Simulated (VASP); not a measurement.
These are r2SCAN meta-GGA, VASP's PBE PAW potentials (set 64) (plane waves; VASP) values and carry that method's errors.

VASP input:

**KPOINTS**
```
K-points
0
Gamma
10 10 10
```

### INCAR
```
SYSTEM  =  LiH
PREC  =  Accurate; ENCUT  =  600; LREAL  =  .False.
LASPH  =  .True.
EDIFF  =  1E-7; NELM  =  100; ALGO  =  Normal
LMIXTAU  =  .True.
ISMEAR  =  0; SIGMA  =  0.05
METAGGA  =  R2SCAN
ISIF  =  2
LWAVE  =  .False.; LCHARG  =  .False.
```

File POSCAR:
```
LiH
1.9970480
  0.0000000000   1.0000000521   1.0000000521
  1.0000000521   0.0000000000   1.0000000521
  1.0000000521   1.0000000521   0.0000000000
Li H
1 1
Direct
  0.0000000000   0.0000000000   0.0000000000
  0.4749630468   0.5250369532   0.4749630468
```

POTCAR, in this order: Li_sv H (PBE.64 set). Program: vasp_std.

Output of the run:

File OUTCAR:
```
 ion  position               nearest neighbor table
   1  0.000  0.000  0.000-
   2  0.475  0.525  0.475-
  LATTYP: Found a face centered cubic cell.
 ALAT       =     3.9940962080
 Subroutine PRICEL returns:
 Original cell was already a primitive cell.
 Subroutine GETGRP returns: Found  8 space group operations
The static configuration has the point symmetry C_4v.
The dynamic configuration has the point symmetry C_4v.
 Subroutine INISYM returns: Found  8 space group operations
 Subroutine IBZKPT returns following result:
 Found    102 irreducible k-points:

 Following reciprocal coordinates:
            Coordinates               Weight
  0.000000  0.000000  0.000000      1.000000
  0.100000  0.000000  0.000000      8.000000
  0.200000  0.000000  0.000000      8.000000
  0.300000  0.000000  0.000000      8.000000
  0.400000  0.000000  0.000000      8.000000
  0.500000  0.000000  0.000000      4.000000
  0.100000  0.100000  0.000000      4.000000
  0.100000  0.000000  0.100000      2.000000
  0.200000  0.100000  0.000000     16.000000
  0.100000  0.000000  0.200000      8.000000
  0.300000  0.100000  0.000000     16.000000
  0.100000  0.000000  0.300000      8.000000
  0.400000  0.100000  0.000000     16.000000
  0.100000  0.000000  0.400000      8.000000
  0.500000  0.100000  0.000000     16.000000
  0.100000  0.000000  0.500000      8.000000
 -0.400000  0.100000  0.000000     16.000000
  0.100000  0.000000 -0.400000      8.000000
 -0.300000  0.100000  0.000000     16.000000
  0.100000  0.000000 -0.300000      8.000000
 -0.200000  0.100000  0.000000     16.000000
  0.100000  0.000000 -0.200000      8.000000
 -0.100000  0.100000  0.000000      8.000000
  0.100000  0.000000 -0.100000      4.000000
...
```

### OSZICAR
```
       N       E                     dE             d eps       ncg     rms          rms(c)
DAV:   1    -0.149502612358E+01   -0.14950E+01   -0.17003E+03  1230   0.692E+02
DAV:   2    -0.726319744092E+01   -0.57682E+01   -0.56676E+01  1614   0.753E+01
DAV:   3    -0.740757474156E+01   -0.14438E+00   -0.14438E+00  1518   0.116E+01
DAV:   4    -0.740970943212E+01   -0.21347E-02   -0.21347E-02  1584   0.125E+00
DAV:   5    -0.740973624957E+01   -0.26817E-04   -0.26817E-04  1590   0.103E-01    0.276E+00
DAV:   6    -0.686916023259E+01    0.54058E+00   -0.19017E-01  1872   0.391E+00    0.184E+00
DAV:   7    -0.714310472734E+01   -0.27394E+00   -0.91515E-01  1578   0.509E+00    0.105E+00
DAV:   8    -0.665199436050E+01    0.49111E+00   -0.23746E-01  1260   0.483E+00    0.248E-01
DAV:   9    -0.679177493034E+01   -0.13978E+00   -0.84535E-02  1260   0.385E+00    0.104E-01
DAV:  10    -0.681333916521E+01   -0.21564E-01   -0.26645E-02  1248   0.152E+00    0.122E-01
DAV:  11    -0.681335950292E+01   -0.20338E-04   -0.12044E-03  1632   0.343E-01    0.397E-02
DAV:  12    -0.681320165414E+01    0.15785E-03   -0.13797E-04  1236   0.186E-01    0.238E-02
DAV:  13    -0.681334828766E+01   -0.14663E-03   -0.18865E-04  1224   0.165E-01    0.212E-03
DAV:  14    -0.681336803302E+01   -0.19745E-04   -0.15870E-05  1296   0.579E-02    0.228E-03
DAV:  15    -0.681336740286E+01    0.63016E-06   -0.24479E-06  1500   0.179E-02    0.775E-04
DAV:  16    -0.681336619557E+01    0.12073E-05   -0.14042E-06  1266   0.241E-02    0.109E-03
DAV:  17    -0.681336772560E+01   -0.15300E-05   -0.91324E-07  1242   0.138E-02    0.417E-04
DAV:  18    -0.681336780064E+01   -0.75041E-07   -0.25284E-07  1248   0.743E-03
   1 F= -.68133678E+01 E0= -.68133678E+01  d E =-.262612E-31
```

File OUTCAR:
```
------------------------ aborting loop because EDIFF is reached ----------------------------------------
  FORCE on cell =-STRESS in cart. coord.  units (eV):
  Direction    XX          YY          ZZ          XY          YZ          ZX
  --------------------------------------------------------------------------------------
  Total       -0.0227219      0.0754638     -0.0227219     -0.0000000     -0.0000000      0.0000000
  in kB       -2.2853877      7.5902053     -2.2853877     -0.0000000     -0.0000000      0.0000000
  external PRESSURE =       1.0064766 kB  Pullay stress =       0.0000000 kB
  volume of cell :       15.93
      direct lattice vectors                 reciprocal lattice vectors
     0.000000000  1.997048104  1.997048104    -0.250369532  0.250369532  0.250369532
     1.997048104  0.000000000  1.997048104     0.250369532 -0.250369532  0.250369532
     1.997048104  1.997048104  0.000000000     0.250369532  0.250369532 -0.250369532
 POSITION                                       TOTAL-FORCE (eV/Angst)
 -----------------------------------------------------------------------------------
      0.00000      0.00000      0.00000         0.000000     -0.134261      0.000000
      1.99705      1.89705      1.99705         0.000000      0.134261      0.000000
 -----------------------------------------------------------------------------------
    total drift:                                0.000000      0.001709      0.000000
  FREE ENERGIE OF THE ION-ELECTRON SYSTEM (eV)
  ---------------------------------------------------
  free  energy   TOTEN  =        -6.8133678006 eV

  energy  without entropy=       -6.8133678006  energy(sigma->0) =       -6.81336780
```
(Selected blocks of OUTCAR.)

The compound is LiH in the rock salt structure. This cell was strained or had an atom moved on purpose.
